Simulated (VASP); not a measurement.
# Sc12H (a cell with a defect) in VASP: further runs, part 2 of 3

VASP 6.6.1. Earlier steps stand in the parts before.

### 3 Relaxation of the atoms, PBEsol

INCAR reads:

```
ALGO     = Normal         # electronic algorithm
EDIFF    = 1E-6           # SCF threshold, eV
EDIFFG   = -0.08          # ionic threshold
ENCUT    = 520            # plane-wave cutoff, eV
GGA      = PS             # functional
IBRION   = 2              # ionic algorithm
ISIF     = 2              # what is computed and relaxed
ISMEAR   = -1             # smearing method
LASPH    = T              # aspherical terms in the spheres
LCHARG   = F              # write CHGCAR
LREAL    = F              # projectors in reciprocal space
LWAVE    = F              # write WAVECAR
NELM     = 100            # most SCF steps
NSW      = 45             # ionic steps
PREC     = Accurate       # precision mode
SIGMA    = 0.15           # smearing width, eV
```

KPOINTS reads:

```
k-points
0
Gamma
  2 1 2
```

POSCAR reads:

```
Sc12H
1.0
    6.6200000000      0.0000000000      0.0000000000
   -4.9650000000      8.5996320000      0.0000000000
    0.0000000000      0.0000000000      5.2761400000
Sc H
12 1
Direct
    0.0000000000      0.0000000000      0.0000000000
    0.1666667000      0.2222222000      0.5000000000
    0.0000000000      0.3333333000      0.0000000000
    0.1666667000      0.5555556000      0.5000000000
    0.0000000000      0.6666667000      0.0000000000
    0.1666667000      0.8888889000      0.5000000000
    0.5000000000      0.0000000000      0.0000000000
    0.6666667000      0.2222222000      0.5000000000
    0.5000000000      0.3333333000      0.0000000000
    0.6666667000      0.5555556000      0.5000000000
    0.5000000000      0.6666667000      0.0000000000
    0.6666667000      0.8888889000      0.5000000000
    0.5081734000      0.0009388000      0.6159644000
```

Potentials or basis: VASP PAW PBE potentials, release 64 (Sc_sv, H).

Launch:

```
cat potpaw_PBE.64/Sc_sv/POTCAR potpaw_PBE.64/H/POTCAR > POTCAR
mpirun -np 1 vasp_std > vasp.out
```

OUTCAR:

```text
EDIFF = 1E-6
   EDIFFG = -0.08
   ENCUT = 520
   GGA = PS
   IBRION = 2
   ISIF = 2
   ISMEAR = -1
   LASPH = T
   LREAL = F
   NELM = 100
   NSW = 45
   PREC = Accurate

 ion  position               nearest neighbor table
   1  0.000  0.000  0.000-   2 3.26   2 3.26  12 3.26  12 3.26   6 3.26   6 3.26   5 3.31   3 3.31
                             9 3.31  11 3.31   7 3.31   7 3.31
   2  0.167  0.222  0.500-   1 3.26   1 3.26   9 3.26   9 3.26   3 3.26   3 3.26   6 3.31  12 3.31
                             8 3.31   8 3.31  10 3.31   4 3.31
   3  0.000  0.333  0.000-   8 3.26   8 3.26   2 3.26   2 3.26   4 3.26   4 3.26   1 3.31   7 3.31
                             9 3.31   9 3.31  11 3.31   5 3.31
   4  0.167  0.556  0.500-  11 3.26  11 3.26   5 3.26   5 3.26   3 3.26   3 3.26   6 3.31  12 3.31
                            10 3.31  10 3.31   8 3.31   2 3.31
   5  0.000  0.667  0.000-   6 3.26   6 3.26  10 3.26  10 3.26   4 3.26   4 3.26   1 3.31   7 3.31
                            11 3.31  11 3.31   9 3.31   3 3.31
   6  0.167  0.889  0.500-  13 2.05   5 3.26   5 3.26   7 3.26   7 3.26   1 3.26   1 3.26   2 3.31
                             4 3.31   8 3.31  10 3.31  12 3.31  12 3.31
   7  0.500  0.000  0.000-  13 2.03   8 3.26   8 3.26   6 3.26   6 3.26  12 3.26  12 3.26  11 3.31
                             9 3.31   3 3.31   5 3.31   1 3.31   1 3.31
   8  0.667  0.222  0.500-  13 2.00   7 3.26   7 3.26   3 3.26   3 3.26   9 3.26   9 3.26  12 3.31
                             6 3.31   2 3.31   2 3.31   4 3.31  10 3.31
   9  0.500  0.333  0.000-   2 3.26   2 3.26   8 3.26   8 3.26  10 3.26  10 3.26   7 3.31   1 3.31
                             3 3.31   3 3.31   5 3.31  11 3.31
  10  0.667  0.556  0.500-   5 3.26   5 3.26  11 3.26  11 3.26   9 3.26   9 3.26  12 3.31   6 3.31
                             4 3.31   4 3.31   2 3.31   8 3.31
  11  0.500  0.667  0.000-  12 3.26  12 3.26   4 3.26   4 3.26  10 3.26  10 3.26   7 3.31   1 3.31
                             5 3.31   5 3.31   3 3.31   9 3.31
  12  0.667  0.889  0.500-  13 1.97  11 3.26  11 3.26   1 3.26   1 3.26   7 3.26   7 3.26  10 3.31
                             8 3.31   2 3.31   4 3.31   6 3.31   6 3.31
  13  0.508  0.001  0.616-  12 1.97   8 2.00   7 2.03   6 2.05

  LATTYP: Found a simple monoclinic cell.
 ALAT       =     6.6200000000
 B/A-ratio  =     0.7970000000
 C/A-ratio  =     1.3228756170
 COS(beta)  =    -0.1889822420

  Lattice vectors:

 A1 = (   6.6200000000,   0.0000000000,   0.0000000000)
 A2 = (   0.0000000000,   0.0000000000,   5.2761400000)
 A3 = (  -1.6550000000,  -8.5996320000,   0.0000000000)

Analysis of symmetry for initial positions (statically):
=====================================================================
 Subroutine PRICEL returns:
 Original cell was already a primitive cell.

 Routine SETGRP: Setting up the symmetry group for a
 simple monoclinic supercell.

 Subroutine GETGRP returns: Found  1 space group operations
 (whereof  1 operations were pure point group operations)
 out of a pool of  4 trial point group operations.

The static configuration has the point symmetry C_1 .

Analysis of symmetry for dynamics (positions and initial velocities):
=====================================================================
 Subroutine PRICEL returns:
 Original cell was already a primitive cell.

 Routine SETGRP: Setting up the symmetry group for a
 simple monoclinic supercell.

 Subroutine GETGRP returns: Found  1 space group operations
 (whereof  1 operations were pure point group operations)
 out of a pool of  4 trial point group operations.

The dynamic configuration has the point symmetry C_1 .

 Subroutine INISYM returns: Found  1 space group operations
 (whereof  1 operations are pure point group operations),
[... 86 lines left out ...]
   NGXF,Y,Z  is equivalent  to a cutoff of  25.11, 26.79, 25.21 a.u.
 SYSTEM =  unknown system
   PREC   = accura    normal or accurate (medium, high low for compatibility)
   ISTART =      0    job   : 0-new  1-cont  2-samecut
   ICHARG =      2    charge: 1-file 2-atom 10-const
   ISPIN  =      1    spin polarized calculation?
   LNONCOLLINEAR =      F non collinear calculations
   LSORBIT =      F    spin-orbit coupling
   LASPH  =      T    aspherical Exc in radial PAW
   ENCUT  =  520.0 eV  38.22 Ry    6.18 a.u.  12.31 18.46  9.81*2*pi/ulx,y,z
   NELM   =    100;   NELMIN=  2; NELMDL= -5     # of ELM steps
   EDIFF  = 0.1E-05   stopping-criterion for ELM
   LREAL  =      F    real-space projection
   EDIFFG = -.8E-01   stopping-criterion for IOM
   NSW    =     45    number of steps for IOM
   IBRION =      2    ionic relax: 0-MD 1-quasi-New 2-CG
   NFREE  =      1    steps in history (QN), initial steepest desc. (CG)
   ISIF   =      2    stress and relaxation
   ISYM   =      2    0-nonsym 1-usesym 2-fastsym
   POTIM  = 0.5000    time-step for ionic-motion
   TEBEG  =    0.0;   TEEND  =   0.0 temperature during run
   PSTRESS=    0.0 pullay stress
   NELECT =     133.0000    total number of electrons
   NUPDOWN=      -1.0000    fix difference up-down
   EMIN   =  10.00;   EMAX   =-10.00  energy-range for DOS
   EFERMI =   0.00;   METHOD = LEGACY
   ISMEAR =    -1;   SIGMA  =   0.15  broadening in eV -4-tet -1-fermi 0-gaus
   EFERMI_NEDOS =   21; number of points for ismear=-14 and -15
   IALGO  =     38    algorithm
   IMIX   =      4    mixing-type and parameters
     AMIX     =   0.40;   BMIX     =  1.00
     AMIX_MAG =   1.60;   BMIX_MAG =  1.00
  volume/ion in A,a.u.               =      23.11       155.92
  Fermi-wavevector in a.u.,A,eV,Ry     =   1.247788  2.357977 21.183915  1.556974
  Thomas-Fermi vector in A             =   2.381904
   LORBIT       =      0    0 simple, 1 ext, 2 COOP (PROOUT), +10 PAW based schemes
   GGA     = PS    functional components
   LHFCALC =     F    Hartree Fock is set to
   AEXX    =    0.0000 exact exchange contribution
   IVDW    =     0    specifies the selected vdW correction
   LEPSILON=     F    determine dielectric tensor
   LRPA    =     F    only Hartree local field effects (RPA)
 conjugate gradient relaxation of ions
 non-spin polarized calculation
  energy-cutoff  :      520.00
  volume of cell :      300.37
 maximum number of plane-waves:      8104
 NGX is ok and might be reduce to    50
   NGX = 25   NGY = 37   NGZ = 19

--------------------------------------- Ionic step        1  -------------------------------------------

 number of electron     133.0000008 magnetization

 Free energy of the ion-electron system (eV)
  ---------------------------------------------------
  ext. energy  EPLUGINS =         0.00000000
  ---------------------------------------------------
  free energy    TOTEN  =       -84.01825308 eV

  energy without entropy =      -82.50007391  energy(sigma->0) =      -83.25916350

------------------------ aborting loop because EDIFF is reached ----------------------------------------

  FORCE on cell =-STRESS in cart. coord.  units (eV):
  Direction    XX          YY          ZZ          XY          YZ          ZX
  --------------------------------------------------------------------------------------
  -------------------------------------------------------------------------------------
  Total       -4.3612257     -2.4848832     -5.5487532     -1.1500719     -0.0645630     -0.1210151
  in kB      -23.2629601    -13.2544710    -29.5972816     -6.1345317     -0.3443817     -0.6454994
  external PRESSURE =     -22.0382376 kB  Pullay stress =       0.0000000 kB
[... 222 lines left out ...]
--------------------------------------- Ionic step        6  -------------------------------------------

 number of electron     133.0000000 magnetization

 Free energy of the ion-electron system (eV)
  ---------------------------------------------------
  ext. energy  EPLUGINS =         0.00000000
  ---------------------------------------------------
  free energy    TOTEN  =       -84.05098684 eV

  energy without entropy =      -82.54303530  energy(sigma->0) =      -83.29701107

 E-fermi :   3.6026     XC(G=0):  -9.9675

 val. band max:        3.5899813077   @ k =   0.0000   0.0000   0.5000
 cond. band min:       3.6106241982   @ k =   0.5000   0.0000   0.5000
 fundamental gap:      0.0206428905
 Fermi energy:         3.6026171958

 k-point     1 :       0.0000    0.0000    0.0000
  band No.  band energies     occupation
      1     -45.6968      2.00000
      2     -45.6645      2.00000
      3     -45.6591      2.00000
      4     -45.6485      2.00000
      5     -45.6388      2.00000
      6     -45.6352      2.00000
[... 313 lines left out ...]
     77       4.5319      0.00407
     78       4.5554      0.00348
 [bands above 78 left out]

------------------------ aborting loop because EDIFF is reached ----------------------------------------

  FORCE on cell =-STRESS in cart. coord.  units (eV):
  Direction    XX          YY          ZZ          XY          YZ          ZX
  --------------------------------------------------------------------------------------
  -------------------------------------------------------------------------------------
  Total       -4.3999137     -2.3338962     -5.6334677     -0.5719730     -0.0744314      0.0183218
  in kB      -23.4693238    -12.4491001    -30.0491520     -3.0509280     -0.3970201      0.0977291
  external PRESSURE =     -21.9891919 kB  Pullay stress =       0.0000000 kB
[... 28 lines left out ...]
  FREE ENERGIE OF THE ION-ELECTRON SYSTEM (eV)
  ---------------------------------------------------
  free  energy   TOTEN  =       -84.0509868435 eV

  energy  without entropy=      -82.5430353038  energy(sigma->0) =      -83.29701107

 reached required accuracy - stopping structural energy minimisation
```

Wall time 17 min (1 thread of Intel Xeon Platinum 8488C (Sapphire Rapids), shared host); peak memory 0.46 GiB.

Results:

* Free energy: -84.0510 eV
* Energy gained by relaxing: 2.5 meV/atom
* Ionic steps: 6
* Pressure after relaxing: -2.2 GPa
* Largest force after relaxing: 0.063 eV/Å
* Band gap on the k mesh: zero (an odd number of electrons rules out a gap without spin polarisation)

Forces in eV/Å, atoms in the order of the input:
```
Sc  -0.016  0.004  0.019
Sc   0.010 -0.010  0.036
Sc  -0.006 -0.001  0.009
Sc   0.011  0.009  0.021
Sc  -0.009 -0.012  0.000
Sc  -0.018 -0.011 -0.025
Sc  -0.016  0.010 -0.008
Sc   0.007  0.004 -0.025
Sc   0.000  0.000  0.016
Sc   0.006  0.004  0.015
Sc  -0.005  0.011  0.013
Sc   0.015 -0.013 -0.011
H    0.020  0.005 -0.059
```

Step by step:
```csv
step,energy change (eV),largest force (eV/Å),pressure (GPa)
1,0.0000,0.2989,-2.20
2,-0.0133,0.2079,-2.20
3,-0.0242,0.1604,-2.18
4,-0.0244,0.1700,-2.17
5,-0.0283,0.1310,-2.18
6,-0.0327,0.0625,-2.20
```

Final structure:
```
CELL_PARAMETERS angstrom
6.62000 0.00000 0.00000
-4.96500 8.59963 0.00000
0.00000 0.00000 5.27614
ATOMIC_POSITIONS crystal
Sc 0.99784 0.99977 0.00303
Sc 0.16978 0.22243 0.50045
Sc 0.99789 0.33414 0.00151
Sc 0.16870 0.55433 0.49968
Sc 0.99850 0.66805 0.00166
Sc 0.16952 0.88826 0.50442
Sc 0.49865 0.00063 0.99030
Sc 0.67057 0.22370 0.50374
Sc 0.49819 0.33414 0.00132
Sc 0.66737 0.55412 0.49970
Sc 0.49772 0.66714 0.00127
Sc 0.66975 0.88735 0.50408
H 0.50369 0.00022 0.60482
```

Levels at points of the mesh, in eV from the Fermi level:
| k point | band 61 | band 62 | band 63 | band 64 | band 65 | band 66 | band 67 | band 68 | band 69 | band 70 |
| --- | --- | --- | --- | --- | --- | --- | --- | --- | --- | --- |
| (0.00, 0.00, 0.00) | -0.66 | -0.64 | -0.63 | -0.59 | -0.54 | -0.49 | -0.36 | -0.35 | -0.05 | 0.03 |
| (0.50, 0.00, 0.00) | -0.58 | -0.56 | -0.56 | -0.51 | -0.49 | -0.47 | -0.36 | -0.31 | 0.07 | 0.12 |
| (0.00, 0.00, 0.50) | -1.00 | -0.01 | 0.01 | 0.04 | 0.05 | 0.05 | 0.10 | 0.12 | 0.14 | 0.15 |
| (0.50, 0.00, 0.50) | -0.75 | 0.01 | 0.03 | 0.04 | 0.10 | 0.20 | 0.22 | 0.23 | 0.26 | 0.28 |

Caveat: the k points lie up to 0.66 Å⁻¹ apart, too coarse for converged energies and pressures of a metal; the PAW data sets were made with another functional, which shifts forces and pressure a little; the relaxation stopped at a loose force limit of 0.08 eV/Å, so its end isn't a converged minimum.

(Part 2 of 3 ends here.)
